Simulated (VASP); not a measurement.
# MoS2: interstitial H from one void to a neighbouring one, part 2 of 4

Aim: the barrier for one hop in MoS2: interstitial H from one void to a neighbouring one. The start is a cell from a database of measured crystal structures.

VASP 6.6.1, plane waves and PAW; the level of theory is named at each step.

So far. Step 2 (Relax the host): The run ended after 16 ionic steps, 0.072 eV below its first step, once forces and stress met EDIFFG = -0.02.

The database entry behind the starting cell differs from later determinations by our own check (about 0.3 % long), so it need not match the best structure at ambient conditions.

## (3) Relax the start

This step: LDA, no spin polarisation; plane waves and PAW (Mo, S, H) (VASP 6.6.1).

System of this step: Mo8HS16. The cell holds 25 atoms: 8 Mo, 16 S and 1 H. Its edges and angles: a = 6.251 Å, b = 6.251 Å, c = 12.047 Å, α = 90.0°, β = 90.0°, γ = 120.0°. It derives from MoS2. Nearest the centre at fractional (0.250, 0.000, 0.000): H25 at 1.58 Å, S17 at 1.73 Å, S14 at 1.74 Å, S18 at 2.77 Å, S13 at 2.78 Å, S15 at 2.78 Å, S20 at 2.81 Å, Mo6 at 3.14 Å. The cell carries charge −1.

A path needs two true minima; the start is relaxed with symmetry off.

This cell carries charge -1, set by NELECT and balanced by a uniform background.

Input file INCAR:

```
SYSTEM = Mo8HS16
PREC = Normal
ENCUT = 280
EDIFF = 1E-05
NELM = 120
ISMEAR = 0
SIGMA = 0.05
LREAL = Auto
ALGO = Fast
GGA = CA
NELECT = 146
NBANDS = 90
LASPH = .TRUE.
LORBIT = 11
LWAVE = .FALSE.
LCHARG = .FALSE.
NCORE = 3
IBRION = 2
NSW = 60
ISIF = 2
EDIFFG = -0.05
POTIM = 0.4
MAXMIX = 40
ISYM = 0
```

Input file POSCAR:

```
Mo8HS16
1.0
    6.2505844566      0.0000000000      0.0000000000
   -3.1252922284      5.4131649280      0.0000000000
    0.0000000000      0.0000000000     12.0473289754
Mo S H
8 16 1
Direct
    0.3359569141      0.1697022960      0.7505485649
    0.3308361276      0.6700116815      0.7507410349
    0.8326887711      0.1688137215      0.7506052336
    0.8343269752      0.6667716781      0.7509076086
    0.1640092825      0.3327314306      0.2491996246
    0.1686561759      0.8334800944      0.2495144870
    0.6636896699      0.3323830862      0.2500135170
    0.6681754061      0.8381145060      0.2516712822
    0.3211687596      0.1596873365      0.3788743752
    0.3323771234      0.6674560126      0.3795252980
    0.8380554943      0.1625580877      0.3785376484
    0.8410642769      0.6690560377      0.3802652818
    0.1619774315      0.3272441963      0.8794425291
    0.1647481326      0.8287986403      0.8780302801
    0.6646908633      0.3298427631      0.8790013779
    0.6670379239      0.8334648136      0.8783240133
    0.3368794452      0.1699592578      0.1213681287
    0.3320668580      0.6693698995      0.1200030322
    0.8341664199      0.1627067377      0.1223536067
    0.8309622624      0.6620529188      0.1203143718
    0.1673437183      0.3343412145      0.6192049331
    0.1634921063      0.8340707375      0.6200606224
    0.6688233110      0.3361395273      0.6180982990
    0.6697429817      0.8378580318      0.6203415523
   -0.0012047078      0.0027793124      0.0004207514
```

Input file KPOINTS:

```
Automatic mesh
0
Gamma
2 2 1
0 0 0
```

Potentials, in the order of the species: Mo, S and H (LDA family, release 64).

Started as:

```console
$ mpirun -np 3 vasp_std
```

Output:

```text
[banner, memory and clock lines left out]
running    3 mpi-ranks, on    1 nodes
 distrk:  each k-point on    3 cores,    1 groups
 distr:  one band on    3 cores,    1 groups

 POSCAR found type information on POSCAR MoS H
 POSCAR found :  3 types and      25 ions
 LDA part: xc-table for (Slater(with rela. corr.)+CA(PZ))
 , standard interpolation
 POSCAR, INCAR and KPOINTS ok, starting setup
 FFT: planning ... GRIDC
 FFT: planning ... GRID_SOFT
 FFT: planning ... GRID
 WAVECAR not read
 entering main loop
       N       E                     dE             d eps       ncg     rms          rms(c)
DAV:   1     0.514222257094E+03    0.51422E+03   -0.45297E+04   720   0.872E+02
DAV:   2    -0.148829706357E+03   -0.66305E+03   -0.63426E+03   934   0.213E+02
DAV:   4    -0.201840008425E+03   -0.18326E+01   -0.18205E+01   952   0.115E+01
DAV:   5    -0.201888870488E+03   -0.48862E-01   -0.48691E-01   902   0.190E+00BRMIX: very serious problems
 the old and the new charge density differ
 old charge density:   145.00000 new  146.00000
    0.805E+01
RMM:   6    -0.192849951318E+03    0.90389E+01   -0.56569E+01   755   0.159E+01    0.290E+01
RMM:   7    -0.191097377859E+03    0.17526E+01   -0.13330E+01   720   0.894E+00    0.179E+01
RMM:   8    -0.190798721105E+03    0.29866E+00   -0.50806E+00   744   0.574E+00    0.266E+00
RMM:   9    -0.190772703411E+03    0.26018E-01   -0.11622E+00   767   0.282E+00    0.187E+00
RMM:  10    -0.190728561623E+03    0.44142E-01   -0.53440E-01   761   0.150E+00    0.132E+00
RMM:  11    -0.190710249568E+03    0.18312E-01   -0.10995E-01   771   0.766E-01    0.435E-01
RMM:  12    -0.190712422350E+03   -0.21728E-02   -0.39392E-02   830   0.403E-01    0.379E-01
RMM:  13    -0.190711226634E+03    0.11957E-02   -0.97515E-03   817   0.202E-01    0.181E-01
RMM:  14    -0.190711336559E+03   -0.10992E-03   -0.34722E-03   861   0.105E-01    0.896E-02
RMM:  15    -0.190711223566E+03    0.11299E-03   -0.10324E-03   739   0.769E-02    0.465E-02
RMM:  16    -0.190711245619E+03   -0.22053E-04   -0.42881E-04   795   0.442E-02    0.334E-02
RMM:  17    -0.190711237888E+03    0.77303E-05   -0.91568E-05   656   0.209E-02
   1 F= -.19071124E+03 E0= -.19070143E+03  d E =-.190711E+03
 curvature:   0.00 expect dE= 0.000E+00 dE for cont linesearch  0.000E+00
 trial: gam= 0.00000 g(F)=  0.601E+00 g(S)=  0.000E+00 ort = 0.000E+00 (trialstep = 0.100E+01)
 search vector abs. value=  0.601E+00
 bond charge predicted
       N       E                     dE             d eps       ncg     rms          rms(c)
DAV:   1    -0.190817858509E+03   -0.10661E+00   -0.54860E+01   720   0.195E+01    0.423E+00
RMM:   2    -0.190962555342E+03   -0.14470E+00   -0.13673E+00   727   0.353E+00    0.234E+00
RMM:   3    -0.190926674649E+03    0.35881E-01   -0.40044E-01   764   0.169E+00    0.948E-01
RMM:   4    -0.190928230417E+03   -0.15558E-02   -0.95661E-02   795   0.744E-01    0.666E-01
RMM:   5    -0.190930344602E+03   -0.21142E-02   -0.35438E-02   826   0.382E-01    0.389E-01
RMM:   6    -0.190927243849E+03    0.31008E-02   -0.12147E-02   745   0.257E-01    0.241E-01
RMM:   7    -0.190926692825E+03    0.55102E-03   -0.55870E-03   812   0.156E-01    0.109E-01
RMM:   8    -0.190926630253E+03    0.62573E-04   -0.22681E-03   875   0.831E-02    0.474E-02
RMM:   9    -0.190926608347E+03    0.21906E-04   -0.29322E-04   800   0.361E-02    0.318E-02
RMM:  10    -0.190926598517E+03    0.98301E-05   -0.13133E-04   697   0.238E-02    0.158E-02
RMM:  11    -0.190926601295E+03   -0.27777E-05   -0.31485E-05   474   0.135E-02
   2 F= -.19092660E+03 E0= -.19092405E+03  d E =-.215363E+00
[...]
3 F= -.19094541E+03 E0= -.19094155E+03  d E =-.234177E+00
[...]
4 F= -.19096937E+03 E0= -.19096588E+03  d E =-.239534E-01
[...]
5 F= -.19096987E+03 E0= -.19096634E+03  d E =-.244508E-01
[...]
6 F= -.19098157E+03 E0= -.19097764E+03  d E =-.117091E-01
[...]
7 F= -.19098261E+03 E0= -.19097850E+03  d E =-.127415E-01
[...]
8 F= -.19098262E+03 E0= -.19097849E+03  d E =-.127505E-01
 curvature:  -0.98 expect dE=-0.170E-02 dE for cont linesearch -0.122E-07
 trial: gam= 0.08085 g(F)=  0.174E-02 g(S)=  0.000E+00 ort = 0.181E-04 (trialstep = 0.106E+01)
 search vector abs. value=  0.192E-02
 bond charge predicted
       N       E                     dE             d eps       ncg     rms          rms(c)
DAV:   1    -0.190983394359E+03   -0.78109E-03   -0.14606E-01   732   0.101E+00    0.249E-01
RMM:   2    -0.190984067452E+03   -0.67309E-03   -0.63270E-03   721   0.226E-01    0.230E-01
RMM:   3    -0.190984136274E+03   -0.68823E-04   -0.15345E-03   740   0.113E-01    0.266E-01
RMM:   4    -0.190983757252E+03    0.37902E-03   -0.97100E-04   721   0.754E-02    0.804E-02
RMM:   5    -0.190983945594E+03   -0.18834E-03   -0.13241E-03   726   0.803E-02    0.129E-01
RMM:   6    -0.190983795309E+03    0.15029E-03   -0.23047E-04   723   0.428E-02    0.589E-02
RMM:   7    -0.190983775969E+03    0.19340E-04   -0.88202E-05   677   0.203E-02    0.471E-02
RMM:   8    -0.190983762613E+03    0.13356E-04   -0.74673E-05   677   0.200E-02    0.143E-02
RMM:   9    -0.190983763662E+03   -0.10492E-05   -0.13146E-05   422   0.111E-02
   9 F= -.19098376E+03 E0= -.19097972E+03  d E =-.114800E-02
 trial-energy change:   -0.001148  1 .order   -0.001122   -0.001852   -0.000392
 step:   1.3492(harm=  1.3492)  dis= 0.00443  next Energy=  -190.983790 (dE=-0.117E-02)
 reached required accuracy - stopping structural energy minimisation
```

Wall time 47 s (3 MPI ranks of Intel Xeon 6975P-C (Granite Rapids), shared host); peak memory 0.4 GiB.

From OUTCAR (step 3):

```text
NELECT = 146

 ion  position               nearest neighbor table
   1  0.336  0.170  0.751-  15 2.36  13 2.37  21 2.40  14 2.40  22 2.40  23 2.41   2 3.11   3 3.11
                             4 3.11   4 3.14   3 3.14   2 3.14
   2  0.331  0.670  0.751-  14 2.33  16 2.38  22 2.39  21 2.41  24 2.42  13 2.42   4 3.09   1 3.11
                             3 3.12   3 3.13   1 3.14   4 3.16
   3  0.833  0.169  0.751-  15 2.36  13 2.36  16 2.38  24 2.38  23 2.40  21 2.41   4 3.11   1 3.11
                             2 3.12   2 3.13   1 3.14   4 3.14
   4  0.834  0.667  0.751-  14 2.35  16 2.37  22 2.38  15 2.39  23 2.40  24 2.40   2 3.09   3 3.11
                             1 3.11   1 3.14   3 3.14   2 3.16
   5  0.164  0.333  0.249-  19 2.35  11 2.35   9 2.37  17 2.38  18 2.40  10 2.40   8 3.10   6 3.12
                             7 3.12   7 3.13   6 3.14   8 3.16
   6  0.169  0.833  0.250-   9 2.36  18 2.36  12 2.37  10 2.37  17 2.39  20 2.40   7 3.11   8 3.11
                             5 3.12   5 3.14   8 3.14   7 3.14
   7  0.664  0.332  0.250-  17 2.35  20 2.37  19 2.40  12 2.41   9 2.42  11 2.42   8 3.10   6 3.11
                             5 3.12   5 3.13   6 3.14   8 3.15
   8  0.668  0.838  0.252-  11 2.33  19 2.35  10 2.38  18 2.41  12 2.41  20 2.42   5 3.10   7 3.10
                             6 3.11   6 3.14   7 3.15   5 3.16
   9  0.321  0.160  0.379-   6 2.36   5 2.37   7 2.42
  10  0.332  0.667  0.380-   6 2.37   8 2.38   5 2.40
  11  0.838  0.163  0.379-   8 2.33   5 2.35   7 2.42
  12  0.841  0.669  0.380-   6 2.37   7 2.41   8 2.41
  13  0.162  0.327  0.879-   3 2.36   1 2.37   2 2.42
  14  0.165  0.829  0.878-   2 2.33   4 2.35   1 2.40
  15  0.665  0.330  0.879-   1 2.36   3 2.36   4 2.39
  16  0.667  0.833  0.878-   4 2.37   3 2.38   2 2.38
  17  0.337  0.170  0.121-   7 2.35   5 2.38   6 2.39
  18  0.332  0.669  0.120-   6 2.36   5 2.40   8 2.41
  19  0.834  0.163  0.122-   8 2.35   5 2.35   7 2.40
  20  0.831  0.662  0.120-   7 2.37   6 2.40   8 2.42
  21  0.167  0.334  0.619-   1 2.40   3 2.41   2 2.41
  22  0.163  0.834  0.620-   4 2.38   2 2.39   1 2.40
  23  0.669  0.336  0.618-   3 2.40   4 2.40   1 2.41
  24  0.670  0.838  0.620-   3 2.38   4 2.40   2 2.42
  25  0.999  0.003  0.000-

 Found      4 irreducible k-points:

   k-points           NKPTS =      4   k-points in BZ     NKDIM =      4   number of bands    NBANDS=     90

   dimension x,y,z NGX =    28 NGY =   28 NGZ =   50
   dimension x,y,z NGXF=    56 NGYF=   56 NGZF=  100

   ENCUT  =  280.0 eV  20.58 Ry    4.54 a.u.   8.53  8.53 16.44*2*pi/ulx,y,z

 E-fermi :   7.4098

 k-point     1 :       0.0000    0.0000    0.0000
  band No.  band energies     occupation
    ...
     69       4.9678      2.00000
     70       5.0006      2.00000
     71       5.2808      2.00000
     72       6.3862      2.00000
     73       7.3675      1.76856
     74       8.0140      0.00000
     75       8.0687      0.00000
     76       8.0720      0.00000
     77       8.0739      0.00000
     78       8.1351      0.00000
    ...

 k-point     2 :       0.5000    0.0000    0.0000
  band No.  band energies     occupation
    ...
     69       4.9409      2.00000
     70       5.0924      2.00000
     71       5.1591      2.00000
     72       5.2465      2.00000
     73       6.4272      2.00000
     74       7.4725      0.07614
     75       7.5046      0.00731
     76       7.5760      0.00000
     77       7.9000      0.00000
     78       7.9491      0.00000
    ...

  Total        6.7184234      6.7118003     11.3175836     -0.0010727      0.0363404      0.0331333
  in kB       26.4067708     26.3807387     44.4837753     -0.0042163      0.1428360      0.1302303
  external PRESSURE =      32.4237616 kB  Pullay stress =       0.0000000 kB

  energy-cutoff  :      280.00
  volume of cell :      407.63
      direct lattice vectors                 reciprocal lattice vectors
     6.250584457  0.000000000  0.000000000     0.159985039  0.092367406  0.000000000
    -3.125292228  5.413164928  0.000000000     0.000000000  0.184734811  0.000000000
     0.000000000  0.000000000 12.047328975     0.000000000  0.000000000  0.083005951

 POSITION                                       TOTAL-FORCE (eV/Angst)
 -----------------------------------------------------------------------------------
      1.54837      0.89796      9.03792        -0.008393     -0.010875      0.009512
     -0.00325      3.60900      8.99751        -0.000136      0.006840     -0.003972
      4.69608      0.89839      9.03733         0.000772     -0.001411      0.006586
      3.12052      3.62256      9.03793         0.005061      0.008750      0.002647
     -0.00110      1.79229      3.00462         0.006304     -0.025421      0.000241
     -1.57339      4.51509      3.00418        -0.011094      0.003078      0.006472
      3.12660      1.79900      3.04996        -0.003327      0.004573     -0.005540
      1.57632      4.51278      3.00813         0.006433      0.004498     -0.009021
      1.55117      0.89651      4.57198         0.021288     -0.010591     -0.008118
     -0.00151      3.60960      4.56577         0.009526     -0.017222      0.022200
      4.69950      0.89299      4.57552        -0.021341      0.020368     -0.028315
      3.12863      3.61171      4.57585         0.000498      0.013345     -0.030867
     -0.00175      1.78932     10.60569        -0.020306      0.011218     -0.011754
     -1.57713      4.51779     10.60203         0.006452     -0.003699     -0.000191
      3.12165      1.80606     10.57286         0.008216     -0.001982      0.032183
      1.56927      4.51988     10.60254         0.007901     -0.003463      0.002441
      1.55013      0.89596      1.44016         0.005806     -0.022837      0.010136
      0.00378      3.61073      1.46816        -0.033520     -0.021511      0.000947
      4.70171      0.88831      1.44113         0.011670      0.017805     -0.008967
      3.12584      3.61162      1.44373         0.009214      0.029658     -0.002226
     -0.00176      1.79797      7.46997        -0.014660      0.003341      0.015667
     -1.57383      4.51656      7.47222         0.005663     -0.004888     -0.000200
      3.12077      1.80645      7.47617         0.014829     -0.002525     -0.007108
      1.56598      4.51733      7.47088        -0.008248     -0.002180      0.011461
      6.23170      0.01885      0.00399         0.001391      0.005130     -0.004214
 -----------------------------------------------------------------------------------
    total drift:                               -0.012875      0.004701     -0.016882

  FREE ENERGIE OF THE ION-ELECTRON SYSTEM (eV)
  ---------------------------------------------------
  free  energy   TOTEN  =      -190.9837636624 eV

  energy  without entropy=     -190.9756669847  energy(sigma->0) =     -190.97971532

 total charge
# of ion       s       p       d       tot
------------------------------------------
    1        0.437   0.642   4.573   5.651
    2        0.428   0.617   4.569   5.614
    3        0.436   0.641   4.571   5.648
    4        0.437   0.642   4.573   5.651
    5        0.436   0.641   4.572   5.649
    6        0.436   0.641   4.571   5.648
    7        0.428   0.617   4.569   5.614
    8        0.436   0.642   4.573   5.651
    9        1.364   2.362   0.000   3.726
   10        1.363   2.362   0.000   3.726
   11        1.364   2.362   0.000   3.726
   12        1.364   2.362   0.000   3.726
   13        1.372   2.331   0.000   3.703
   14        1.371   2.333   0.000   3.704
   15        1.365   2.365   0.000   3.731
   16        1.371   2.332   0.000   3.704
   17        1.371   2.332   0.000   3.703
   18        1.365   2.364   0.000   3.730
   19        1.372   2.331   0.000   3.703
   20        1.371   2.334   0.000   3.705
   21        1.364   2.362   0.000   3.726
   22        1.364   2.362   0.000   3.727
   23        1.363   2.362   0.000   3.725
   24        1.364   2.362   0.000   3.726
   25        0.423   0.007   0.000   0.430
--------------------------------------------------
tot         25.770  42.708  36.570 105.047

[... 1 part as in an earlier step ...]

[... 4 further parts left out ...]
```

Step by step:

```csv
step,energy less that of the first step (eV),largest force (eV/Å)
1,0.0000,1.8182
2,-0.2154,0.7094
3,-0.2342,0.3605
4,-0.2581,0.2379
5,-0.2586,0.2544
6,-0.2703,0.1008
7,-0.2714,0.0924
8,-0.2714,0.0926
9,-0.2725,0.0409
```

The atoms that moved most (Å):

```csv
atom,dx,dy,dz,length
Mo2,0.023,-0.018,-0.047,0.055
S9,0.043,0.032,0.008,0.054
S14,-0.017,0.031,0.024,0.043
Mo7,0.017,0.000,0.038,0.042
S17,-0.024,-0.024,-0.022,0.041
S12,-0.038,-0.010,-0.005,0.039
Mo8,0.019,-0.024,-0.024,0.039
S11,-0.031,0.013,0.015,0.037
```

Final coordinates:

```cif
data_structure
_symmetry_space_group_name_H-M 'P 1'
_symmetry_Int_Tables_number 1
_cell_length_a 6.2506
_cell_length_b 6.2506
_cell_length_c 12.0473
_cell_angle_alpha 90.000
_cell_angle_beta 90.000
_cell_angle_gamma 120.000
_cell_volume 407.63
loop_
_atom_site_label
_atom_site_type_symbol
_atom_site_fract_x
_atom_site_fract_y
_atom_site_fract_z
_atom_site_occupancy
Mo1 Mo 0.33066 0.16588 0.75020 1
Mo2 Mo 0.33283 0.66671 0.74685 1
Mo3 Mo 0.83428 0.16596 0.75015 1
Mo4 Mo 0.83384 0.66921 0.75020 1
Mo5 Mo 0.16537 0.33110 0.24940 1
Mo6 Mo 0.16533 0.83409 0.24936 1
Mo7 Mo 0.66638 0.33234 0.25316 1
Mo8 Mo 0.66902 0.83367 0.24969 1
S9 S 0.33097 0.16562 0.37950 1
S10 S 0.33317 0.66682 0.37899 1
S11 S 0.83433 0.16497 0.37980 1
S12 S 0.83414 0.66721 0.37982 1
S13 S 0.16500 0.33055 0.88034 1
S14 S 0.16498 0.83459 0.88003 1
S15 S 0.66624 0.33364 0.87761 1
S16 S 0.66855 0.83498 0.88007 1
S17 S 0.33076 0.16551 0.11954 1
S18 S 0.33412 0.66703 0.12187 1
S19 S 0.83425 0.16410 0.11962 1
S20 S 0.83368 0.66719 0.11984 1
S21 S 0.16579 0.33215 0.62005 1
S22 S 0.16539 0.83437 0.62024 1
S23 S 0.66613 0.33371 0.62057 1
S24 S 0.66779 0.83451 0.62013 1
H25 H 0.99872 0.00348 0.00033 1
```

A gap read on the k-mesh alone can miss the band edges.

This step gave:

```
electronic cycles              : 77
electrons                      : 146
free energy (TOTEN)            : -190.9838 eV
energy at zero smearing        : -190.9797 eV
Fermi energy                   : 7.410 eV
gap on the k-mesh              : 0.1048 eV
least direct gap on the k-mesh : 0.6465 eV
```

The run ended after 9 ionic steps, 0.273 eV below its first step, once the forces on the free atoms met EDIFFG = -0.05.

(Continued in part 3 of 4.)

[Lines on the potential files, build, host, timing and source positions are cut from VASP's logs without a mark.]

[Logs are printed without paths, hosts, clocks, repeated set-up lines and the standing remarks that a program may print on its own settings, such as how far it seeks lower states.]

[Hosts, paths, dates, database ids (printed as entryN), source tags and the programs' standing remarks are cut or masked in the printed files.]

[Runs that stopped without an error message from VASP are left out.]
